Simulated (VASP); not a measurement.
Output of a VASP run:

**OUTCAR**
```
 ion  position               nearest neighbor table
   1  0.500  0.500  0.500-   2 2.50   2 2.50   2 2.50   2 2.50   2 2.51   2 2.51   2 2.51   2 2.51
  LATTYP: Found a base centered orthorhombic cell.
 ALAT       =     4.0806546964
 B/A-ratio  =     1.0050125313
 C/A-ratio  =     0.7088789786
 Subroutine PRICEL returns:
 Original cell was already a primitive cell.
 Subroutine GETGRP returns: Found  8 space group operations
The static configuration has the point symmetry D_2h.
The dynamic configuration has the point symmetry D_2h.
 Subroutine INISYM returns: Found  8 space group operations
 Subroutine IBZKPT returns following result:
 Found    301 irreducible k-points:

 Following reciprocal coordinates:
            Coordinates               Weight
  0.000000  0.000000  0.000000      1.000000
  0.083333  0.000000 -0.000000      4.000000
  0.166667  0.000000  0.000000      4.000000
  0.250000  0.000000  0.000000      4.000000
  0.333333  0.000000 -0.000000      4.000000
  0.416667  0.000000 -0.000000      4.000000
  0.500000  0.000000  0.000000      2.000000
  0.000000  0.083333  0.000000      2.000000
  0.083333  0.083333 -0.000000      8.000000
  0.166667  0.083333  0.000000      8.000000
  0.250000  0.083333  0.000000      8.000000
  0.333333  0.083333 -0.000000      8.000000
  0.416667  0.083333 -0.000000      8.000000
  0.500000  0.083333  0.000000      4.000000
  0.000000  0.166667  0.000000      2.000000
  0.083333  0.166667 -0.000000      8.000000
  0.166667  0.166667  0.000000      8.000000
  0.250000  0.166667  0.000000      8.000000
  0.333333  0.166667 -0.000000      8.000000
  0.416667  0.166667 -0.000000      8.000000
  0.500000  0.166667  0.000000      4.000000
  0.000000  0.250000  0.000000      2.000000
  0.083333  0.250000 -0.000000      8.000000
  0.166667  0.250000  0.000000      8.000000
  0.250000  0.250000  0.000000      8.000000
  0.333333  0.250000 -0.000000      8.000000
  0.416667  0.250000 -0.000000      8.000000
  0.500000  0.250000  0.000000      4.000000
  0.000000  0.333333  0.000000      2.000000
  0.083333  0.333333 -0.000000      8.000000
  0.166667  0.333333  0.000000      8.000000
  0.250000  0.333333  0.000000      8.000000
  0.333333  0.333333 -0.000000      8.000000
  0.416667  0.333333 -0.000000      8.000000
  0.500000  0.333333  0.000000      4.000000
  0.000000  0.416667  0.000000      2.000000
  0.083333  0.416667 -0.000000      8.000000
  0.166667  0.416667  0.000000      8.000000
  0.250000  0.416667  0.000000      8.000000
  0.333333  0.416667 -0.000000      8.000000
   k-points           NKPTS =    301   k-points in BZ     NKDIM =    301   number of bands    NBANDS=     10
   number of dos      NEDOS =    301   number of ions     NIONS =      2
   total plane-waves  NPLWV =  13824
   dimension x,y,z NGX =    24 NGY =   24 NGZ =   24
   dimension x,y,z NGXF=    48 NGYF=   48 NGZF=   48
   ions per type =               1   1
   PREC   = accura    normal or accurate (medium, high low for compatibility)
   ISTART =      0    job   : 0-new  1-cont  2-samecut
   ICHARG =      2    charge: 1-file 2-atom 10-const
   ISPIN  =      1    spin polarized calculation?
   LNONCOLLINEAR =      F non collinear calculations
   LSORBIT =      F    spin-orbit coupling
   INIWAV =      1    electr: 0-lowe 1-rand  2-diag
   ENCUT  =  480.0 eV  35.28 Ry    5.94 a.u.   5.17  5.17  5.17*2*pi/ulx,y,z
   NELM   =    100;   NELMIN=  2; NELMDL= -5     # of ELM steps
   EDIFF  = 0.1E-06   stopping-criterion for ELM
   LREAL  =      F    real-space projection
   NLSPLINE    = F    spline interpolate recip. space projectors
   LMAXMIX     =    4 max onsite mixed and CHGCAR
   VOSKOWN=      0    Vosko Wilk Nusair interpolation
   EDIFFG = 0.1E-05   stopping-criterion for IOM
   NSW    =      0    number of steps for IOM
   NBLOCK =      1;   KBLOCK =      1    inner block; outer block
...
```

**OSZICAR**
```
       N       E                     dE             d eps       ncg     rms          rms(c)
DAV:   1     0.380517092206E+02    0.38052E+02   -0.54389E+03  6108   0.128E+03
DAV:   2    -0.107382484309E+02   -0.48790E+02   -0.46356E+02  6048   0.200E+02
DAV:   3    -0.119341027357E+02   -0.11959E+01   -0.11839E+01  7150   0.407E+01
DAV:   4    -0.119533155334E+02   -0.19213E-01   -0.19197E-01  7114   0.468E+00
DAV:   5    -0.119538889795E+02   -0.57345E-03   -0.57343E-03  6994   0.835E-01    0.118E+01
DAV:   6    -0.138491528514E+02   -0.18953E+01   -0.57984E+01  6696   0.130E+02    0.157E+01
DAV:   7    -0.105565694880E+02    0.32926E+01   -0.16570E+01  6634   0.781E+01    0.108E+00
DAV:   8    -0.105502408637E+02    0.63286E-02   -0.42028E-01  7444   0.811E+00    0.101E+00
DAV:   9    -0.105366715950E+02    0.13569E-01   -0.56039E-02  6972   0.385E+00    0.184E-01
DAV:  10    -0.105362972732E+02    0.37432E-03   -0.17667E-03  6976   0.673E-01    0.714E-02
DAV:  11    -0.105362945932E+02    0.26801E-05   -0.48341E-05  6760   0.669E-02    0.245E-02
DAV:  12    -0.105362930104E+02    0.15827E-05   -0.49122E-06  7092   0.420E-02    0.322E-03
DAV:  13    -0.105362925402E+02    0.47028E-06   -0.12528E-07  3970   0.390E-03    0.168E-03
DAV:  14    -0.105362925221E+02    0.18062E-07   -0.20424E-07  3368   0.661E-03
   1 F= -.10536293E+02 E0= -.10536272E+02  d E =-.605915E-04
```

OUTCAR:
```
------------------------ aborting loop because EDIFF is reached ----------------------------------------
  FORCE on cell =-STRESS in cart. coord.  units (eV):
  Direction    XX          YY          ZZ          XY          YZ          ZX
  --------------------------------------------------------------------------------------
  Total        0.0126503      0.0125114      0.0126503      0.0000000      0.0000000     -0.0893010
  in kB        0.8373548      0.8281560      0.8373548      0.0000000      0.0000000     -5.9110418
  external PRESSURE =       0.8342885 kB  Pullay stress =       0.0000000 kB
  volume of cell :       24.20
      direct lattice vectors                 reciprocal lattice vectors
     2.892690333  0.000000000  0.007231726     0.345701107  0.000000000 -0.000864253
     0.000000000  2.892690333  0.000000000     0.000000000  0.345698946  0.000000000
     0.007231726  0.000000000  2.892690333    -0.000864253  0.000000000  0.345701107
 POSITION                                       TOTAL-FORCE (eV/Angst)
 -----------------------------------------------------------------------------------
      1.44996      1.44635      1.44996        -0.000000      0.000000      0.000000
      0.00000      0.00000      0.00000         0.000000      0.000000      0.000000
 -----------------------------------------------------------------------------------
    total drift:                               -0.000000      0.000000      0.000000
  FREE ENERGIE OF THE ION-ELECTRON SYSTEM (eV)
  ---------------------------------------------------
  free  energy   TOTEN  =       -10.5362925221 eV

  energy  without entropy=      -10.5362319306  energy(sigma->0) =      -10.53627232
```
(Selected blocks of OUTCAR.)

POSCAR:
```
NiAl
1
    2.8926903333     0.0000000000     0.0072317258
    0.0000000000     2.8926903333     0.0000000000
    0.0072317258     0.0000000000     2.8926903333
Al Ni
1 1
Direct
  0.5000000000   0.5000000000   0.5000000000
  0.0000000000   0.0000000000   0.0000000000
```

Question: Write an INCAR and KPOINTS that could have produced this output.

Answer: This is not unique; one that fits is the input of the run itself, PBE GGA, plane waves, VASP's PBE PAW potentials (set 64).

INCAR:
```
# general
SYSTEM  = NiAl
PREC    = Accurate
ENCUT   = 480
LREAL   = .False.
LASPH   = .True.

# electronic loop
EDIFF   = 1E-7
NELM    = 100
ALGO    = Normal
LMAXMIX = 4

# smearing
ISMEAR  = 1
SIGMA   = 0.1

# functional
GGA     = PE

# ions
ISIF    = 2

# output
LWAVE   = .False.
LCHARG  = .False.
```

**KPOINTS**
```
Automatic mesh
0
Gamma
12 12 12
0 0 0
```

POTCAR, in this order: Al Ni (PBE.64 set). Program: vasp_std.

The compound is NiAl in the CsCl type structure. This cell was strained or had an atom moved on purpose. The run is not spin-polarised, so no magnetic state was tried. The electron count is odd and the run is not spin-polarised, which forces a metal.
